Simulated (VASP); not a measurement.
Wanted: the native input for a VASP 6.6.1 run.

```yaml
Task: single point
Functional: PBE
Dispersion: D3(BJ)
Potentials_or_basis: VASP PAW PBE potentials, release 64 (Al, P, F)
Cutoff: 520 eV
k_mesh: 9 × 9 × 1
Occupations: gaussian, width 0.02 eV
Spin: no spin polarisation
Dipole_correction: yes
Further_INCAR_settings: ALGO = Normal; EDIFF = 1e-06; NBANDS = 19
```

The structure of AlPF2 lies in POSCAR:

```
AlPF2
1.0
    3.9726409353      0.0000000000      0.0000000000
   -1.9863204677      3.4404079700      0.0000000000
    0.0000000000      0.0000000000     32.0000000000
Al P F
1 1 2
Direct
    0.3333333333      0.6666666667      0.5125205230
    0.6666666667      0.3333333333      0.4892633882
    0.3333333333      0.6666666667      0.5643474914
    0.6666666667      0.3333333333      0.4382435974
```

The cell was built by a generator and needn't be a form met in nature.

The input as run:

INCAR

```
SYSTEM = AlPF2
PREC = Accurate
ENCUT = 520
EDIFF = 1E-6
ISMEAR = 0
SIGMA = 0.02
LREAL = .False.
LASPH = .True.
NELM = 80
ALGO = Normal
ISIF = 2
LWAVE = .False.
LCHARG = .True.
LDIPOL = .True.
IDIPOL = 3
DIPOL = 0.5 0.5 0.501
GGA = PE
IVDW = 12
LELF = .True.
LVHAR = .True.
LVACPOTAV = .True.
NBANDS = 19
```

KPOINTS

```
Automatic mesh
0
Gamma
  9 9 1
  0 0 0
```

Potentials or basis: VASP PAW PBE potentials, release 64 (Al, P, F).

Launch:

```sh
$ cat potpaw_PBE.64/Al/POTCAR potpaw_PBE.64/P/POTCAR potpaw_PBE.64/F/POTCAR > POTCAR
$ mpirun -np 1 vasp_std > vasp.out
```

It gave:

```json
{
  "Largest force": "0.143 eV/Å",
  "Band gap on the k mesh": "1.37 eV, direct",
  "Dispersion energy per atom": "-0.090 eV",
  "Ionisation potential of the upper face": "8.34 eV"
}
```

Run time: 4.2 min on 1 thread of Intel(R) Xeon(R) Platinum 8488C (Sapphire Rapids), with other jobs on the host, peak memory 0.56 GiB.
